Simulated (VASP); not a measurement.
# NdCo2Si2 in VASP: single point with r2SCAN

Aim: the single point of NdCo2Si2 with r2SCAN.

All numbers are computed with VASP 6.6.1; they aren't measurements. Logs are shortened: lines on timing, memory, paths and dates and some standing lists are left out, and cuts for length are marked.

### 1 The cell of the first run

The typed cell holds 5 atoms: a = 4.071 Å, b = 4.071 Å, c = 6.513 Å, α = 90.00°, β = 90.00°, γ = 120.00°.

### 2 Single point, r2SCAN, collinear spin, ferrimagnetic start

Contents of POSCAR:

```
NdCo2Si2
1.0
    4.0710334400      0.0000000000      0.0000000000
   -2.0355162200      3.5256194100      0.0000000000
    0.0000000000      0.0000000000      6.5134593600
Nd Co Si
1 2 2
Direct
    0.0000000000      0.0000000000      0.0000000000
    0.3333000000      0.6667000000      0.6418000000
    0.6667000000      0.3333000000      0.3582000000
    0.3333000000      0.6667000000      0.2643000000
    0.6667000000      0.3333000000      0.7357000000
```

Contents of INCAR.step1:

```
SYSTEM = NdCo2Si2
  ALGO = Normal
  EDIFF = 1E-4
  ENCUT = 520
  GGA = PE
  ISMEAR = -5
  ISPIN = 2
  LASPH = .TRUE.
  LCHARG = .FALSE.
  LMAXMIX = 6
  LREAL = .FALSE.
  LWAVE = .TRUE.
  MAGMOM = 3 -3 3 0 0
  NBANDS = 32
  NELM = 150
  PREC = Accurate
  SIGMA = 0.1
```

Contents of INCAR.step2:

```
SYSTEM = NdCo2Si2
  ALGO = Normal
  EDIFF = 1E-6
  ENCUT = 520
  ISIF = 2
  ISMEAR = -1
  ISPIN = 2
  ISTART = 1
  LASPH = .TRUE.
  LCHARG = .FALSE.
  LMAXMIX = 6
  LMIXTAU = .TRUE.
  LORBIT = 10
  LREAL = .FALSE.
  LWAVE = .FALSE.
  MAGMOM = 3 -3 3 0 0
  METAGGA = R2SCAN
  NBANDS = 32
  NELM = 150
  PREC = Accurate
  SIGMA = 0.1
```

Contents of KPOINTS:

```
Automatic mesh
0
Gamma
  5 5 3
  0 0 0.5
```

Potentials or basis: VASP PAW PBE potentials, release 64 (Nd, Co, Si).

On the command line:

```bash
$ cat potpaw_PBE.64/Nd/POTCAR potpaw_PBE.64/Co/POTCAR potpaw_PBE.64/Si/POTCAR > POTCAR
$ cp INCAR.step1 INCAR
$ mpirun -np 1 vasp_std > vasp.out
$ cp INCAR.step2 INCAR
$ mpirun -np 1 vasp_std > vasp.out
```

OUTCAR:

```text
SYSTEM = NdCo2Si2
   EDIFF = 1E-6
   ENCUT = 520
   ISIF = 2
   ISMEAR = -1
   ISPIN = 2
   ISTART = 1
   LASPH = .TRUE.
   LORBIT = 10
   LREAL = .FALSE.
   METAGGA = R2SCAN
   NELM = 150
   PREC = Accurate

 ion  position               nearest neighbor table
   1  0.000  0.000  0.000-   4 2.91   5 2.91   5 2.91   4 2.91   5 2.91   4 2.91   2 3.31   3 3.31
                             2 3.31   3 3.31   3 3.31   2 3.31
   2  0.333  0.667  0.642-   5 2.43   5 2.43   5 2.43   4 2.46   3 2.99   3 2.99   3 2.99   1 3.31
                             1 3.31   1 3.31
   3  0.667  0.333  0.358-   4 2.43   4 2.43   4 2.43   5 2.46   2 2.99   2 2.99   2 2.99   1 3.31
                             1 3.31   1 3.31
   4  0.333  0.667  0.264-   3 2.43   3 2.43   3 2.43   2 2.46   1 2.91   1 2.91   1 2.91
   5  0.667  0.333  0.736-   2 2.43   2 2.43   2 2.43   3 2.46   1 2.91   1 2.91   1 2.91

  LATTYP: Found a hexagonal cell.
 ALAT       =     4.0710334400
 C/A-ratio  =     1.5999523109

  Lattice vectors:

 A1 = (   4.0710334400,   0.0000000000,   0.0000000000)
 A2 = (  -2.0355162200,   3.5256194100,   0.0000000000)
 A3 = (   0.0000000000,   0.0000000000,   6.5134593600)

Analysis of symmetry for initial positions (statically):
=====================================================================
 Subroutine PRICEL returns:
 Original cell was already a primitive cell.

 Routine SETGRP: Setting up the symmetry group for a
 hexagonal supercell.

 Subroutine GETGRP returns: Found  4 space group operations
 (whereof  4 operations were pure point group operations)
 out of a pool of 24 trial point group operations.

The static configuration has the point symmetry C_2h.

Analysis of symmetry for dynamics (positions and initial velocities):
=====================================================================
 Subroutine PRICEL returns:
 Original cell was already a primitive cell.

 Routine SETGRP: Setting up the symmetry group for a
 hexagonal supercell.

 Subroutine GETGRP returns: Found  4 space group operations
 (whereof  4 operations were pure point group operations)
 out of a pool of 24 trial point group operations.

The dynamic configuration has the point symmetry C_2h.

Analysis of structural, dynamic, and magnetic symmetry:
=====================================================================
 Subroutine PRICEL returns:
 Original cell was already a primitive cell.

 Routine SETGRP: Setting up the symmetry group for a
 hexagonal supercell.

 Subroutine GETGRP returns: Found  2 space group operations
 (whereof  2 operations were pure point group operations)
 out of a pool of 24 trial point group operations.

The overall configuration has the point symmetry C_1h.

 Subroutine INISYM returns: Found  2 space group operations
 (whereof  2 operations are pure point group operations),
 and found     1 'primitive' translations

----------------------------------------------------------------------------------------

                                     Primitive cell

  volume of cell :      93.4871

  direct lattice vectors                    reciprocal lattice vectors
     4.071033440  0.000000000  0.000000000     0.245637874  0.141819016  0.000000000
    -2.035516220  3.525619410  0.000000000     0.000000000  0.283638103  0.000000000
     0.000000000  0.000000000  6.513459360     0.000000000  0.000000000  0.153528247

  length of vectors
     4.071033440  4.071034083  6.513459360     0.283638147  0.283638103  0.153528247

  position of ions in fractional coordinates (direct lattice)
     0.000000000  0.000000000  0.000000000
     0.333300000  0.666700000  0.641800000
     0.666700000  0.333300000  0.358200000
     0.333300000  0.666700000  0.264300000
     0.666700000  0.333300000  0.735700000

  ion indices of the primitive-cell ions
   primitive index   ion index
                 1           1
[... 28 lines left out ...]

 Found     24 irreducible k-points:

 Following reciprocal coordinates:
            Coordinates               Weight
  0.000000  0.000000  0.166667      2.000000
  0.200000 -0.000000  0.166667      4.000000
  0.000000  0.200000  0.166667      4.000000
 -0.200000  0.200000  0.166667      2.000000
  0.200000 -0.200000  0.166667      2.000000
  0.400000 -0.000000  0.166667      4.000000
[... 16 lines left out ...]
  0.400000  0.200000  0.500000      4.000000
  0.400000  0.400000  0.500000      2.000000
   k-points           NKPTS =     24   k-points in BZ     NKDIM =     24   number of bands    NBANDS=     32
   number of dos      NEDOS =    301   number of ions     NIONS =      5
   total plane-waves  NPLWV =  43200
   dimension x,y,z NGX =    30 NGY =   30 NGZ =   48
   dimension x,y,z NGXF=    60 NGYF=   60 NGZF=   96
   ions per type =               1   2   2
   NGX,Y,Z   is equivalent  to a cutoff of  12.25, 12.25, 12.25 a.u.
   NGXF,Y,Z  is equivalent  to a cutoff of  24.50, 24.50, 24.50 a.u.
 SYSTEM =  NdCo2Si2
   PREC   = accura    normal or accurate (medium, high low for compatibility)
   ISTART =      1    job   : 0-new  1-cont  2-samecut
   ICHARG =      0    charge: 1-file 2-atom 10-const
   ISPIN  =      2    spin polarized calculation?
   LNONCOLLINEAR =      F non collinear calculations
   LSORBIT =      F    spin-orbit coupling
   LASPH  =      T    aspherical Exc in radial PAW
   ENCUT  =  520.0 eV  38.22 Ry    6.18 a.u.   7.57  7.57 12.11*2*pi/ulx,y,z
   NELM   =    150;   NELMIN=  2; NELMDL=  0     # of ELM steps
   EDIFF  = 0.1E-05   stopping-criterion for ELM
   LREAL  =      F    real-space projection
   EDIFFG = 0.1E-04   stopping-criterion for IOM
   NSW    =      0    number of steps for IOM
   IBRION =     -1    ionic relax: 0-MD 1-quasi-New 2-CG
   NFREE  =      0    steps in history (QN), initial steepest desc. (CG)
   ISIF   =      2    stress and relaxation
   ISYM   =      2    0-nonsym 1-usesym 2-fastsym
   POTIM  = 0.5000    time-step for ionic-motion
   TEBEG  =    0.0;   TEEND  =   0.0 temperature during run
   PSTRESS=    0.0 pullay stress
   NELECT =      40.0000    total number of electrons
   NUPDOWN=      -1.0000    fix difference up-down
   EMIN   =  10.00;   EMAX   =-10.00  energy-range for DOS
   EFERMI =   0.00;   METHOD = LEGACY
   ISMEAR =    -1;   SIGMA  =   0.10  broadening in eV -4-tet -1-fermi 0-gaus
   EFERMI_NEDOS =   21; number of points for ismear=-14 and -15
   IALGO  =     38    algorithm
   IMIX   =      4    mixing-type and parameters
     AMIX     =   0.40;   BMIX     =  1.00
     AMIX_MAG =   1.60;   BMIX_MAG =  1.00
  volume/ion in A,a.u.               =      18.70       126.18
  Fermi-wavevector in a.u.,A,eV,Ry     =   1.233609  2.331183 20.705229  1.521791
  Thomas-Fermi vector in A             =   2.368333
   LORBIT       =     10    0 simple, 1 ext, 2 COOP (PROOUT), +10 PAW based schemes
   METAGGA = R2SCAN    functional components
   LHFCALC =     F    Hartree Fock is set to
   AEXX    =    0.0000 exact exchange contribution
   IVDW    =     0    specifies the selected vdW correction
   LEPSILON=     F    determine dielectric tensor
   LRPA    =     F    only Hartree local field effects (RPA)
 spin polarized calculation
  energy-cutoff  :      520.00
  volume of cell :       93.49
 maximum number of plane-waves:      2534
 NGX is ok and might be reduce to    30
   NGX = 15   NGY = 15   NGZ = 25

 number of electron      39.9999984 magnetization       3.1821010

 Free energy of the ion-electron system (eV)
  ---------------------------------------------------
  ext. energy  EPLUGINS =         0.00000000
  ---------------------------------------------------
  free energy    TOTEN  =       -77.56767319 eV

  energy without entropy =      -77.39668653  energy(sigma->0) =      -77.48217986

 E-fermi :   6.0110     XC(G=0): -11.4089

 val. band max:        6.0064616327   @ k =   0.4000  -0.0000   0.1667
 cond. band min:       6.0224506237   @ k =   0.2000  -0.4000   0.1667
 fundamental gap:      0.0159889910
 Fermi energy:         6.0109661099

 spin component 1

 k-point     1 :       0.0000    0.0000    0.1667
  band No.  band energies     occupation
      1     -32.4759      1.00000
      2     -13.2821      1.00000
      3     -12.9924      1.00000
      4     -12.9888      1.00000
      5      -3.4490      1.00000
      6      -1.4307      1.00000
[... 829 lines left out ...]
     31      10.3451      0.00000
     32      10.7733      0.00000
 Fermi energy:         6.0109661099

 spin component 2

 k-point     1 :       0.0000    0.0000    0.1667
  band No.  band energies     occupation
      1     -30.9656      1.00000
      2     -12.2172      1.00000
      3     -11.8904      1.00000
      4     -11.8845      1.00000
      5      -3.3682      1.00000
      6      -1.3393      1.00000
[... 829 lines left out ...]
     31      10.8088      0.00000
     32      11.3619      0.00000

------------------------ aborting loop because EDIFF is reached ----------------------------------------

  FORCE on cell =-STRESS in cart. coord.  units (eV):
  Direction    XX          YY          ZZ          XY          YZ          ZX
  --------------------------------------------------------------------------------------
  -------------------------------------------------------------------------------------
  Total       -6.2892724     -6.2456209     -4.8360187      0.0378056     -0.0025368     -0.0117153
  in kB     -107.7852127   -107.0371153    -82.8794277      0.6479108     -0.0434751     -0.2007765
  external PRESSURE =     -99.2339186 kB  Pullay stress =       0.0000000 kB

 VOLUME and BASIS-vectors are now :
 -----------------------------------------------------------------------------
  energy-cutoff  :      520.00
  volume of cell :       93.49
      direct lattice vectors                 reciprocal lattice vectors
     4.071033440  0.000000000  0.000000000     0.245637874  0.141819016  0.000000000
    -2.035516220  3.525619410  0.000000000     0.000000000  0.283638103  0.000000000
     0.000000000  0.000000000  6.513459360     0.000000000  0.000000000  0.153528247

 POSITION                                       TOTAL-FORCE (eV/Angst)
 -----------------------------------------------------------------------------------
      0.00000      0.00000      0.00000        -0.000000      0.000000      0.000416
     -0.00020      2.35053      4.18034        -0.011152      0.006439     -0.508928
      2.03572      1.17509      2.33312         0.011145     -0.006435      0.508536
     -0.00020      2.35053      1.72151        -0.011248      0.006494      2.608220
      2.03572      1.17509      4.79195         0.011255     -0.006498     -2.608243
 -----------------------------------------------------------------------------------
    total drift:                                0.000005     -0.000003      0.000094

  FREE ENERGIE OF THE ION-ELECTRON SYSTEM (eV)
  ---------------------------------------------------
  free  energy   TOTEN  =       -77.5676731853 eV

  energy  without entropy=      -77.3966865314  energy(sigma->0) =      -77.48217986

 total charge

# of ion       s       p       d       f       tot
--------------------------------------------------
    1        2.003   5.324   0.617   3.032  10.977
    2        0.422   0.381   7.329   0.000   8.132
    3        0.422   0.381   7.329   0.000   8.133
    4        0.788   0.882   0.000   0.000   1.670
    5        0.788   0.882   0.000   0.000   1.670
--------------------------------------------------
tot          4.424   7.851  15.276   3.032  30.583

 magnetization (x)

# of ion       s       p       d       f       tot
--------------------------------------------------
    1       -0.021  -0.236   0.075   2.917   2.735
    2       -0.006   0.006  -0.026   0.000  -0.026
    3       -0.006   0.006  -0.027   0.000  -0.026
    4       -0.005  -0.004   0.000   0.000  -0.009
    5       -0.005  -0.004   0.000   0.000  -0.009
--------------------------------------------------
tot         -0.043  -0.233   0.022   2.917   2.663
```

Wall time 54 min (1 thread of Intel Xeon Platinum 8259CL at 2.50GHz (Skylake/Cascade Lake), shared host); peak memory 0.35 GiB.

What came out:

- Free energy: -77.5677 eV
- Pressure: -9.9 GPa
- Largest force: 2.608 eV/Å
- Net moment: 3.18 μB per cell
- Site moments: Nd +2.73; Co -0.03; Si -0.01 μB
- Valence electrons inside the program's atomic spheres: Nd 10.98; Co 8.13; Si 1.67

Forces on the atoms (eV/Å):
```
Nd   0.000  0.000  0.000
Co  -0.011  0.006 -0.509
Co   0.011 -0.006  0.509
Si  -0.011  0.006  2.608
Si   0.011 -0.006 -2.608
```

Caveat: the magnetic or orbital state may not be the lowest; the cell stands under tension; the PAW data sets were made with another functional, which shifts forces and pressure a little; spin-orbit coupling is left out, which moves the levels of the heavy elements; semilocal functionals describe open f shells poorly, which spoils levels, moments and volumes. The state reached can hang on the start; a lower one may exist.
